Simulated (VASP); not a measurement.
Data:

```xyz
2
Lattice="0.0000 2.2225 2.1897 2.2225 0.0000 2.1897 2.2225 2.2225 0.0000" Properties=species:S:1:pos:R:3 pbc="T T T"
Si     0.0000     0.0000     0.0000
C      1.1113     1.1113     1.0948
```

The numbers are results of PBE GGA, VASP's PBE PAW potentials (set 64) (plane waves; VASP), not measurements. Numerical set-up: 600 eV cut-off, 10×10×10 Γ-centred mesh, Gaussian smearing of 0.050 eV, potentials Si C.

Problem. Give the stress tensor in GPa (positive for a compressed cell).

Solution. 
```
-7.34   0.00   0.00
 0.00  -7.34   0.00
 0.00   0.00  -3.65
```
The pressure is its mean diagonal, -6.11 GPa.

The compound is SiC in the zinc blende structure. This cell was strained or had an atom moved on purpose.
